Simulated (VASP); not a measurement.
All values below come from LDA (Ceperley-Alder, Perdew-Zunger), VASP's LDA PAW potentials (set 64) (plane waves; VASP 6.6.1).

VASP ran on this input.

POSCAR:
```
SnO
1
    3.7648394970     0.0000000000     0.0000000000
    0.0000000000     3.7648394970     0.0000000000
    0.0000000000     0.0000000000     4.6358644018
Sn O
2 2
Direct
  0.5000000000   0.0000000000   0.7515976277
  0.0000000000   0.5000000000   0.2484023723
  0.5000000000   0.5000000000   0.0000000000
  0.0000000000   1.0000000000   1.0000000000
```

### KPOINTS
```
Automatic mesh
0
Gamma
9 9 7
0 0 0
```

INCAR:
```
ALGO=Normal
EDIFF=1E-6
EDIFFG=-0.01
ENCUT=520
IBRION=2
ISIF=3
ISMEAR=1
LASPH=.True.
LCHARG=.False.
LMAXMIX=4
LREAL=.False.
LWAVE=.False.
NELM=100
NSW=60
PREC=Accurate
SIGMA=0.1
SYSTEM=SnO
```

POTCAR, in this order: Sn_d O (LDA.64 set). Program: vasp_std.

Unless said otherwise, spin-orbit coupling is left out, though it shifts the bands of the heavy elements here.

**Question.** Estimate the energy per atom (σ→0), band gap (on the k-mesh).

**Answer.** 
```json
{
 "energy per atom (σ→0)": "-6.433 eV/atom",
 "band gap (on the k-mesh)": "none (metal, semimetal or under 0.01 eV)"
}
```

OSZICAR:
```
...
   1 F= -.25731473E+02 E0= -.25731499E+02  d E =-.257315E+02
       N       E                     dE             d eps       ncg     rms          rms(c)
DAV:   1    -0.257316025416E+02   -0.12948E-03   -0.14042E-02  3712   0.977E-01    0.665E-02
DAV:   2    -0.257315492423E+02    0.53299E-04   -0.46774E-04  4232   0.262E-01    0.336E-02
DAV:   3    -0.257315180889E+02    0.31153E-04   -0.65504E-05  3864   0.163E-01    0.907E-03
DAV:   4    -0.257315175647E+02    0.52422E-06   -0.17097E-05  4216   0.366E-02    0.302E-03
DAV:   5    -0.257315173641E+02    0.20059E-06   -0.74315E-07  1616   0.154E-02
   2 F= -.25731517E+02 E0= -.25731535E+02  d E =-.442446E-04
```

The compound is SnO in the litharge structure. This run relaxes it. Symmetry was kept, so distortions that lower it aren't found. The start is the result of an earlier pass.
